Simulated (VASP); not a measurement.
Calculation: PBE GGA, VASP's PBE PAW potentials (set 64) (plane waves; VASP).

Input for VASP

INCAR:
```
SYSTEM = RuSi
PREC = Accurate
ENCUT = 400
EDIFF = 1E-7
NELM = 100
ALGO = Normal
LREAL = .FALSE.
LASPH = .TRUE.
ISMEAR = 0
SIGMA = 0.01
GGA = PE
LMAXMIX = 4
LWAVE = .FALSE.
LCHARG = .FALSE.
LOPTICS = .TRUE.
NBANDS = 129
NEDOS = 1001
CSHIFT = 0.1
```

POSCAR:
```
RuSi
4.7315310
  1.0000000812   0.0000000000   0.0000000000
  0.0000000000   1.0000000812   0.0000000000
  0.0000000000   0.0000000000   1.0000000812
Si Ru
4 4
Cart
  0.1623343366   0.3376657040   0.6623343772
  0.6623343772   0.1623343366   0.3376657040
  0.8376657446   0.8376657446   0.8376657446
  0.3376657040   0.6623343772   0.1623343366
  0.8704803519   0.6295197699   0.3704803113
  0.3704803113   0.8704803519   0.6295197699
  0.1295197293   0.1295197293   0.1295197293
  0.6295197699   0.3704803113   0.8704803519
```

**KPOINTS**
```
Automatic mesh
0
Gamma
11 11 11
0 0 0
```

POTCAR, in this order: Si Ru_pv (PBE.64 set). Program: vasp_std.

The dielectric response may not be converged in the k-mesh; for small gaps it tends to come out too large.

### Question
What does the run give for the energy per atom (σ→0)?

### Answer

```yaml
energy per atom (σ→0): -7.959 eV/atom
```

### OSZICAR
```
...
DAV:  10    -0.636755937237E+02    0.47691E-03   -0.60347E-04 21920   0.917E-02    0.115E-01
DAV:  11    -0.636755804214E+02    0.13302E-04   -0.93864E-05 22000   0.306E-02    0.466E-02
DAV:  12    -0.636755796310E+02    0.79046E-06   -0.51975E-06 23016   0.861E-03    0.101E-02
DAV:  13    -0.636755781612E+02    0.14698E-05   -0.73548E-07 21960   0.257E-03    0.425E-03
DAV:  14    -0.636755777828E+02    0.37837E-06   -0.45606E-08 13144   0.577E-04    0.121E-03
DAV:  15    -0.636755778346E+02   -0.51748E-07   -0.29227E-09 11864   0.142E-04
   1 F= -.63675578E+02 E0= -.63675578E+02  d E =-.646992E-46
 imaginary and real dielectric function
```

The compound is RuSi in the B20 structure. It was relaxed first.
